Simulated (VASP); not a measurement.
All values below come from vdW-DF-cx, VASP's PBE PAW potentials (set 64) (plane waves; VASP).

A VASP calculation is set up with these files.

INCAR:
```
LASPH  =  .True.   ! aspherical one-centre terms
LREAL  =  .False.   ! projection in real space or not
LMAXMIX  =  6
ALGO  =  Normal
NELM  =  100   ! most electronic steps
LCHARG  =  .False.
AGGAC  =  0.0
ENCUT  =  520
IBRION  =  2   ! conjugate gradients
ISIF  =  3   ! ions, shape and volume
LWAVE  =  .False.
EDIFFG  =  -0.02
SYSTEM  =  La
SIGMA  =  0.1
PREC  =  Accurate
LUSE_VDW  =  .True.
NSW  =  60   ! most ionic steps
GGA  =  CX
ISMEAR  =  1   ! Methfessel-Paxton
EDIFF  =  1E-6   ! SCF stop (eV)
```

### POSCAR
```
La
1.0
  1.8214836803  -3.1549024841   0.0000000000
  1.8214836803   3.1549024841   0.0000000000
  0.0000000000   0.0000000000  11.8860711649
La
4
Cart
  0.0000000000   0.0000000000   5.9430355825
  0.0000000000   0.0000000000   0.0000000000
  1.8214836803   1.0516362646   2.9715177912
  1.8214836803  -1.0516362646   8.9145533737
```

File KPOINTS:
```
kpoints
0
G
 9 9 3
0 0 0
```

POTCAR, in this order: La (PBE.64 set). Program: vasp_std.

Predict the energy per atom (σ→0), volume per atom, band gap (on the k-mesh).

```
Property                                                     Value
------------------------  ----------------------------------------
energy per atom (σ→0)                               -2.880 eV/atom
band gap (on the k-mesh)  none (metal, semimetal or under 0.01 eV)
volume per atom                                      34.20 Å³/atom
```

### OSZICAR
```
...
DAV:   1    -0.115390408892E+02   -0.20976E-01   -0.18284E+00  1784   0.248E+01    0.661E-01
DAV:   2    -0.115249024629E+02    0.14138E-01   -0.60642E-02  2156   0.281E+00    0.355E-01
DAV:   3    -0.115195849682E+02    0.53175E-02   -0.30188E-02  2248   0.180E+00    0.959E-02
DAV:   4    -0.115195653011E+02    0.19667E-04   -0.15718E-03  2176   0.386E-01    0.591E-02
DAV:   5    -0.115195743283E+02   -0.90273E-05   -0.10729E-04  2336   0.885E-02    0.215E-02
DAV:   6    -0.115195739498E+02    0.37858E-06   -0.28213E-05  2232   0.464E-02    0.461E-03
DAV:   7    -0.115195741547E+02   -0.20497E-06   -0.20313E-06  1232   0.152E-02
   3 F= -.11519574E+02 E0= -.11518825E+02  d E =-.645738E-02
```

The compound is La in the dhcp structure. This run relaxes it. Symmetry was kept, so distortions that lower it aren't found. The start is the result of an earlier pass.
